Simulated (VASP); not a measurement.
All values below come from PBE GGA with D3 dispersion (Becke-Johnson damping), VASP's PBE PAW potentials (set 64) (plane waves; VASP 6.6.1).

A VASP calculation is set up with these files.

**KPOINTS**
```
Regular mesh
0
G
 6 6 1
```

### POSCAR
```
CdI2 monolayer
1
    4.2356602118     0.0000000000    -0.0000000000
   -2.1178301059     3.6681896457     0.0000000000
    0.0000000000     0.0000000000    19.4560875206
I Cd
2 1
Direct
  0.6666670000   0.3333330000   0.4105188346
  0.3333330000   0.6666670000   0.5894811654
  0.0000000000   0.0000000000   0.5000000000
```

INCAR:
```
ALGO  =  Normal
EDIFF  =  1E-6
EDIFFG  =  -0.02
ENCUT  =  400
GGA  =  PE
IBRION  =  2
ISIF  =  4
ISMEAR  =  0
IVDW  =  12
LASPH  =  T
LCHARG  =  F
LMAXMIX  =  4
LREAL  =  F
LWAVE  =  F
NELM  =  100
NSW  =  60
PREC  =  Accurate
SIGMA  =  0.05
SYSTEM  =  CdI2 monolayer
```

POTCAR, in this order: I Cd (PBE.64 set). Program: vasp_std.

Output of the run:

### OSZICAR
```
       N       E                     dE             d eps       ncg     rms          rms(c)
DAV:   1     0.180155743712E+03    0.18016E+03   -0.80054E+03   238   0.917E+02
DAV:   2     0.104644090119E+02   -0.16969E+03   -0.16759E+03   317   0.213E+02
DAV:   3    -0.551128960777E+01   -0.15976E+02   -0.15933E+02   289   0.811E+01
DAV:   4    -0.585966436721E+01   -0.34837E+00   -0.34831E+00   347   0.112E+01
DAV:   5    -0.586203935071E+01   -0.23750E-02   -0.23750E-02   322   0.993E-01    0.644E+00
DAV:   6    -0.554411035187E+01    0.31793E+00   -0.74883E-01   272   0.874E+00    0.541E+00
DAV:   7    -0.552352929125E+01    0.20581E-01   -0.33681E-01   280   0.378E+00    0.136E+00
DAV:   8    -0.551839450795E+01    0.51348E-02   -0.54701E-02   279   0.256E+00    0.556E-01
DAV:   9    -0.551824568531E+01    0.14882E-03   -0.30054E-03   305   0.462E-01    0.212E-01
DAV:  10    -0.551844264756E+01   -0.19696E-03   -0.30463E-04   288   0.109E-01    0.585E-02
DAV:  11    -0.551855354265E+01   -0.11090E-03   -0.28683E-05   305   0.377E-02    0.149E-02
DAV:  12    -0.551867926722E+01   -0.12572E-03   -0.16755E-05   288   0.249E-02    0.122E-02
DAV:  13    -0.551873615473E+01   -0.56888E-04   -0.29921E-06   265   0.738E-03    0.349E-03
DAV:  14    -0.551884783490E+01   -0.11168E-03   -0.17695E-05   261   0.126E-02    0.517E-03
DAV:  15    -0.551886650946E+01   -0.18675E-04   -0.13559E-06   249   0.393E-03    0.174E-03
DAV:  16    -0.551887565228E+01   -0.91428E-05   -0.59361E-07   218   0.319E-03    0.712E-04
DAV:  17    -0.551887920502E+01   -0.35527E-05   -0.20031E-07   247   0.149E-03    0.403E-04
DAV:  18    -0.551888012427E+01   -0.91925E-06   -0.42816E-08   220   0.715E-04
   1 F= -.62693355E+01 E0= -.62693355E+01  d E =-.626934E+01
       N       E                     dE             d eps       ncg     rms          rms(c)
DAV:   1    -0.551982551166E+01   -0.94631E-03   -0.12145E-02   268   0.760E-01    0.815E-02
DAV:   2    -0.551972483330E+01    0.10068E-03   -0.25248E-04   264   0.125E-01    0.377E-02
DAV:   3    -0.551967382188E+01    0.51011E-04   -0.38996E-05   294   0.460E-02    0.216E-02
DAV:   4    -0.551964950233E+01    0.24320E-04   -0.24709E-05   312   0.361E-02    0.561E-03
DAV:   5    -0.551965083103E+01   -0.13287E-05   -0.21819E-06   256   0.122E-02    0.319E-03
DAV:   6    -0.551965388757E+01   -0.30565E-05   -0.21476E-07   210   0.263E-03    0.165E-03
DAV:   7    -0.551966004658E+01   -0.61590E-05   -0.46273E-07   209   0.258E-03    0.560E-04
DAV:   8    -0.551966599386E+01   -0.59473E-05   -0.50686E-07   238   0.224E-03    0.628E-04
DAV:   9    -0.551967007996E+01   -0.40861E-05   -0.45401E-07   219   0.194E-03    0.228E-04
DAV:  10    -0.551967059251E+01   -0.51255E-06   -0.22223E-08   249   0.561E-04
   2 F= -.62694497E+01 E0= -.62694497E+01  d E =-.114129E-03
```

**OUTCAR**
```
------------------------ aborting loop because EDIFF is reached ----------------------------------------
 Edisp (eV)   -0.74978
  FORCE on cell =-STRESS in cart. coord.  units (eV):
  Direction    XX          YY          ZZ          XY          YZ          ZX
  --------------------------------------------------------------------------------------
  Total      -0.00792    -0.00792    -0.08150    -0.00000     0.00000     0.00000
  in kB      -0.04197    -0.04197    -0.43193    -0.00000     0.00000     0.00000
  external pressure =       -0.17 kB  Pullay stress =        0.00 kB
  volume of cell :      302.29
      direct lattice vectors                 reciprocal lattice vectors
     4.237726682 -0.000000000  0.000000000     0.235975577  0.136240552 -0.000000000
    -2.118863341  3.669979261  0.000000000     0.000000000  0.272481104 -0.000000000
     0.000000000  0.000000000 19.437117153    -0.000000000 -0.000000000  0.051447959
  FREE ENERGIE OF THE ION-ELECTRON SYSTEM (eV)
  ---------------------------------------------------
  free  energy   TOTEN  =        -6.2694496786 eV

  energy  without entropy=       -6.2694496786  energy(sigma->0) =       -6.26944968

 reached required accuracy - stopping structural energy minimisation
```
(Selected blocks of OUTCAR.)

CONTCAR:
```
CdI2 monolayer
   1.00000000000000
     4.2377266816111971   -0.0000000000000000    0.0000000000000000
    -2.1188633408055986    3.6699792613067053    0.0000000000000000
     0.0000000000000000    0.0000000000000000   19.4371171532693374
  I               Cd
     2     1
Direct
     0.6666669999999968    0.3333330000000032    0.4104712680030640
     0.3333330000000032    0.6666669999999968    0.5895287319969360
     1.0000000000000000    0.0000000000000000    0.5000000000000000
```

**OUTCAR**
```
 val. band max:       -3.3508948914   @ k =   0.0000   0.0000   0.0000

 cond. band min:      -0.9188161647   @ k =   0.5000  -0.0000   0.0000


 Fermi energy:        -3.1135883261

 k-point     1 :       0.0000    0.0000    0.0000
  band No.  band energies     occupation
      1     -15.2935      2.00000
      2     -14.8143      2.00000
      3     -10.8920      2.00000
      4     -10.8920      2.00000
      5     -10.7771      2.00000
      6     -10.7035      2.00000
      7     -10.7035      2.00000
      8      -6.6822      2.00000
      9      -4.2614      2.00000
     10      -3.6225      2.00000
     11      -3.6225      2.00000
     12      -3.3509      2.00000
     13      -3.3509      2.00000
     14      -0.4772      0.00000
     15       1.2014      0.00000
     16       2.5760      0.00000
     17       2.5823      0.00000

 k-point     2 :       0.1667   -0.0000    0.0000
  band No.  band energies     occupation
      1     -15.1679      2.00000
      2     -14.7785      2.00000
      3     -10.8738      2.00000
      4     -10.8405      2.00000
      5     -10.7514      2.00000
      6     -10.7088      2.00000
      7     -10.6989      2.00000
      8      -6.6573      2.00000
      9      -4.5868      2.00000
     10      -4.1546      2.00000
     11      -4.0369      2.00000
     12      -3.9498      2.00000
     13      -3.3752      2.00000
     14       0.0052      0.00000
     15       1.8022      0.00000
     16       2.4669      0.00000
     17       2.7547      0.00000

 k-point     3 :       0.3333   -0.0000    0.0000
  band No.  band energies     occupation
      1     -14.8894      2.00000
      2     -14.7082      2.00000
      3     -10.8560      2.00000
      4     -10.7886      2.00000
      5     -10.7045      2.00000
      6     -10.6677      2.00000
      7     -10.6388      2.00000
      8      -6.8561      2.00000
      9      -5.7550      2.00000
     10      -4.8525      2.00000
     11      -4.4410      2.00000
...
```

The cell holds a wide vacuum, so values per volume refer to the whole cell. Unless said otherwise, spin-orbit coupling is left out, though it shifts the bands of the heavy elements here.

The cell is a sheet with vacuum, built from a generated structure.
